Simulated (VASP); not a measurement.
Elastic constants (GPa) of a crystal from PBE GGA, VASP's PBE PAW potentials (set 64) (VASP):

```json
[
 {"": "xx", "xx": "140.5", "yy": "27.6", "zz": "10.9", "yz": "0.0", "xz": "0.0", "xy": "0.0"},
 {"": "yy", "xx": "27.6", "yy": "140.5", "zz": "10.9", "yz": "0.0", "xz": "0.0", "xy": "0.0"},
 {"": "zz", "xx": "10.9", "yy": "10.9", "zz": "63.9", "yz": "0.0", "xz": "0.0", "xy": "0.0"},
 {"": "yz", "xx": "0.0", "yy": "0.0", "zz": "0.0", "yz": "28.4", "xz": "0.0", "xy": "0.0"},
 {"": "xz", "xx": "0.0", "yy": "0.0", "zz": "0.0", "yz": "0.0", "xz": "28.4", "xy": "0.0"},
 {"": "xy", "xx": "0.0", "yy": "0.0", "zz": "0.0", "yz": "0.0", "xz": "0.0", "xy": "56.4"}
]
```

Finite-difference elastic constants of metals are sensitive to mesh and smearing; shear constants can be off by tens of GPa. These come from a single 13×13×6 mesh with 0.1 eV smearing, without a convergence test, and the cell still carried stresses of up to 1.7 GPa. Take them as input for the exercise, not as converged PBE values.

Task: Work out the Voigt, Reuss and Hill moduli, Young's modulus and Poisson's ratio.

Result: All eigenvalues are positive (smallest 28.4 GPa), so the crystal is stable. K_V = (C11+C22+C33+2(C12+C13+C23))/9 = (344.9 + 2×49.4)/9 = 49.3 GPa; G_V = (344.9 − 49.4 + 3×113.2)/15 = 42.3 GPa. From the compliances, K_R = 41.6 GPa and G_R = 37.3 GPa. Hill: K = 45.5 GPa, G = 39.8 GPa, E = 9KG/(3K+G) = 92.4 GPa, ν = (3K−2G)/(2(3K+G)) = 0.161. K/G = 1.14, below Pugh's 1.75; universal anisotropy A^U = 0.86.

Task: With a density of 8.22 g/cm³, what are the mean sound speeds?

Result: v_l = √((K+4G/3)/ρ) = 3.46 km/s and v_t = √(G/ρ) = 2.20 km/s. The crystal is Cd (hcp), hexagonal.

The compound is Cd in the hcp structure. It was relaxed first, which changed the volume by +5 %, but the stress left at the mesh used here shows that the cell isn't quite at equilibrium.
